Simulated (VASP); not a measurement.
AlN (wurtzite): the PBEsol gap over mesh and path against the volume, with shape and ions relaxed at each volume; PBEsol's own equilibrium is at 10.458 Å³/atom. VASP (PAW), 520 eV cut-off, 9×9×5 Γ-centred mesh, Gaussian smearing of 0.050 eV, potentials Al N.  Fit the value as a straight line in ln V.

```json
[
 {"V (Å³/atom)": "9.203", "PBEsol gap over mesh and path (eV)": "4.892"},
 {"V (Å³/atom)": "9.517", "PBEsol gap over mesh and path (eV)": "4.893"},
 {"V (Å³/atom)": "9.831", "PBEsol gap over mesh and path (eV)": "4.626"},
 {"V (Å³/atom)": "10.145", "PBEsol gap over mesh and path (eV)": "4.366"},
 {"V (Å³/atom)": "10.458", "PBEsol gap over mesh and path (eV)": "4.115"},
 {"V (Å³/atom)": "10.772", "PBEsol gap over mesh and path (eV)": "3.870"}
]
```

Fit the rows as the text says and predict the value at 11.086.

The slope against ln V is -6.97 eV. It is not the deformation potential of one pair of band edges: the gap stops rising between 9.517 and 9.203, where another band edge takes over, and this flattens the line. The line misses the rows by up to 0.128 and gives 3.723 at 11.086. The run gave 3.635, -0.088 from the line.

Left out are failed runs and those whose mesh is unfit for this quantity.

The compound is AlN in the wurtzite structure.
